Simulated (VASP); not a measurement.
These are LDA (Ceperley-Alder, Perdew-Zunger), VASP's LDA PAW potentials (set 64) (plane waves; VASP) values and carry that method's errors.

The input files of a VASP run:

POSCAR:
```
NiSi2
1
    3.8086960000     0.0000000000     0.0000000000
   -3.8086960000     3.8086960000     0.0000000000
    0.0000000000     0.0000000000    14.0397000000
Ni Si
2 4
Direct
 -0.0085730000  -0.0001760000   0.6468240000
  1.0183630000   0.5065910000   0.4481850000
  0.5014020000  -0.0064770000   0.5504840000
  0.5045180000   0.5008420000   0.5482620000
  0.4813390000   0.4847440000   0.3514920000
  0.5029510000   0.0144750000   0.3588320000
```

**INCAR**
```
ALGO=Normal
EDIFF=1E-04
ENCUT=180
ISIF=2
ISMEAR=-1
LASPH=.True.
LCHARG=.False.
LMAXMIX=4
LREAL=.False.
LWAVE=.False.
NELM=100
PREC=Accurate
SIGMA=0.5
SYSTEM=NiSi2
```

**KPOINTS**
```
Automatic mesh
0
Gamma
6 6 1
0 0 0
```

POTCAR, in this order: Ni Si (LDA.64 set). Program: vasp_std.

The run wrote:

File OSZICAR:
```
       N       E                     dE             d eps       ncg     rms          rms(c)
DAV:   1     0.942302700041E+02    0.94230E+02   -0.84229E+03   928   0.595E+02
DAV:   2    -0.335259382891E+02   -0.12776E+03   -0.12284E+03  1036   0.182E+02
DAV:   3    -0.406977679438E+02   -0.71718E+01   -0.70550E+01  1074   0.467E+01
DAV:   4    -0.409468601962E+02   -0.24909E+00   -0.24750E+00  1360   0.807E+00
DAV:   5    -0.409536428526E+02   -0.67827E-02   -0.67004E-02  1266   0.939E-01    0.289E+01
DAV:   6    -0.568042285324E+02   -0.15851E+02   -0.29643E+02  1034   0.183E+02    0.266E+01
DAV:   7    -0.362050105364E+02    0.20599E+02   -0.61134E+01  1038   0.778E+01    0.121E+01
DAV:   8    -0.347195342820E+02    0.14855E+01   -0.11887E+01  1126   0.506E+01    0.564E+00
DAV:   9    -0.354071203685E+02   -0.68759E+00   -0.90662E+00  1200   0.432E+01    0.934E+00
DAV:  10    -0.345342354607E+02    0.87288E+00   -0.44075E+00  1096   0.329E+01    0.136E+00
DAV:  11    -0.345477250904E+02   -0.13490E-01   -0.26962E-01   970   0.435E+00    0.882E-01
DAV:  12    -0.345449968224E+02    0.27283E-02   -0.20960E-02  1204   0.114E+00    0.677E-01
DAV:  13    -0.345390047546E+02    0.59921E-02   -0.23353E-02  1188   0.216E+00    0.145E-01
DAV:  14    -0.345391806736E+02   -0.17592E-03   -0.29923E-03  1112   0.578E-01    0.126E-01
DAV:  15    -0.345391758566E+02    0.48169E-05   -0.15573E-03   976   0.327E-01    0.391E-02
DAV:  16    -0.345396311380E+02   -0.45528E-03   -0.37555E-04   860   0.938E-02    0.479E-02
DAV:  17    -0.345401614349E+02   -0.53030E-03   -0.24600E-04   670   0.174E-01    0.341E-02
DAV:  18    -0.345403404402E+02   -0.17901E-03   -0.86256E-05   584   0.101E-01    0.130E-02
DAV:  19    -0.345404239955E+02   -0.83555E-04   -0.16121E-05   518   0.309E-02
   1 F= -.34540424E+02 E0= -.33245732E+02  d E =-.258938E+01
```

**OUTCAR**
```
------------------------ aborting loop because EDIFF is reached ----------------------------------------
  FORCE on cell =-STRESS in cart. coord.  units (eV):
  Direction    XX          YY          ZZ          XY          YZ          ZX
  --------------------------------------------------------------------------------------
  Total      -38.5071924    -38.1247271    -36.8881583     -0.0586999      0.7840151      0.2573503
  in kB     -302.9297938   -299.9210022   -290.1931175     -0.4617825      6.1677186      2.0245330
  external PRESSURE =    -297.6813045 kB  Pullay stress =       0.0000000 kB
  volume of cell :      203.66
      direct lattice vectors                 reciprocal lattice vectors
     3.808696000  0.000000000  0.000000000     0.262557054  0.262557054  0.000000000
    -3.808696000  3.808696000  0.000000000     0.000000000  0.262557054  0.000000000
     0.000000000  0.000000000 14.039700000     0.000000000  0.000000000  0.071226593
 POSITION                                       TOTAL-FORCE (eV/Angst)
 -----------------------------------------------------------------------------------
     -0.03198      3.80803      9.08121         0.317092      0.026652     -2.275004
     -1.85951      1.92945      6.29238        -0.356978      0.101515      1.064783
     -1.87434      3.78403      7.72863        -0.321432      0.228042      0.570409
      0.01400      1.90755      7.69743         0.109962     -0.044509      0.665107
     -0.01297      1.84624      4.93484         0.252219      0.105891      0.150813
      1.86046      0.05513      5.03789        -0.000863     -0.417591     -0.176108
 -----------------------------------------------------------------------------------
    total drift:                                0.001850      0.000082     -0.001738
  FREE ENERGIE OF THE ION-ELECTRON SYSTEM (eV)
  ---------------------------------------------------
  free  energy   TOTEN  =       -34.5404239955 eV

  energy  without entropy=      -31.9510401916  energy(sigma->0) =      -33.24573209
```
(Selected blocks of OUTCAR.)

The cut-off of 180 eV is too low for converged energies, and most of the printed stress is Pulay error: it is nearly as large along the vacuum as in the plane. Such an error pulls relaxed volumes low. The Fermi smearing of 0.5 eV is also very wide, which is why the free energy and the energy without entropy lie so far apart. The cell holds a wide vacuum, so values per volume refer to the whole cell.

The cell is a hypothetical thin sheet of NiSi2 with vacuum, its atoms displaced at random from their ideal sites and not relaxed, hence the large forces. The run is not spin-polarised, so no magnetic state was tried. VASP warned that the highest band is occupied, so more bands are needed.
